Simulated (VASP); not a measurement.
A VASP calculation is set up with these files.

**INCAR**
```
# general
SYSTEM       =RuO2
PREC         =Accurate
ENCUT        =400
LREAL        =F
LASPH        =T

# electronic loop
EDIFF        =1E-6
NELM         =100
ALGO         =Normal
LMAXMIX      =4

# smearing
ISMEAR       =0
SIGMA        =0.1

# functional
GGA          =PE
GGA_COMPAT   =F

# spin
MAGMOM       =18*0.0
LSORBIT      =T
LNONCOLLINEAR=T

# ions
ISIF         =2

# output
LWAVE        =F
LCHARG       =F
LORBIT       =11
```

**POSCAR**
```
RuO2
4.4327440
  1.0000000000   0.0000000000   0.0000000000
  0.0000000000   1.0000000000   0.0000000000
  0.0000000000   0.0000000000   0.6941082093
Ru O
2 4
direct
  0.5000000000   0.5000000000   0.5000000000
  0.0000000000   0.0000000000   0.0000000000
  0.8054400000   0.1945600000   0.5000000000
  0.1945600000   0.8054400000   0.5000000000
  0.3054400000   0.3054400000   0.0000000000
  0.6945600000   0.6945600000   0.0000000000
```

### KPOINTS
```
K-points
0
Gamma
 6 6 9
```

POTCAR, in this order: Ru_pv O (PBE.64 set). Program: vasp_ncl.

### Question
Write an equivalent input for the unnamed code.

### Answer
One equivalent input (not run):
Unnamed-code input:
```yaml
crystal:
  lattice:
    - [4.4327440, 0.0000000, 0.0000000]
    - [0.0000000, 4.4327440, 0.0000000]
    - [0.0000000, 0.0000000, 3.0768040]
  atoms:
    - { symbol: Ru, position: [0.5000000, 0.5000000, 0.5000000] }
    - { symbol: Ru, position: [0.0000000, 0.0000000, 0.0000000] }
    - { symbol: O, position: [0.8054400, 0.1945600, 0.5000000] }
    - { symbol: O, position: [0.1945600, 0.8054400, 0.5000000] }
    - { symbol: O, position: [0.3054400, 0.3054400, 0.0000000] }
    - { symbol: O, position: [0.6945600, 0.6945600, 0.0000000] }
kpoints:
  mp_grid: { grid: [6, 6, 9] }
hamiltonian:
  xc: pbe
  pseudopotentials: { kind: paw }
magnetization: { noncollinear: true, spin_orbit: true }
scf:
  occupations: { method: gaussian, width: 0.1 }
  max_iter: 100
output: { forces: true, stress: true, eigenvalues: true }
```
Limits of the translation: each code has its own PAW files, so the cut-off isn't converted (ENCUT is set for VASP's; basis.ecutwfc is left out, and the unnamed code then takes the one that its files recommend); the unnamed code stops its SCF on the density residual and VASP on the energy change (EDIFF).

The structure comes from a computed database's RuO2 entry; how it stands against other phases isn't given here. The cell was not relaxed at this level. The run is one of a series of settings (GGA_COMPAT = .FALSE., LNONCOLLINEAR = .TRUE., LSORBIT = .TRUE., MAGMOM = 0.0 0.0 0.0 0.0 0.0 0.0 0.0 0.0 0.0 0.0 0.0 0.0 0.0 0.0 0.0 0.0 0.0 0.0, program vasp_ncl against the base run), some of them coarse on purpose.
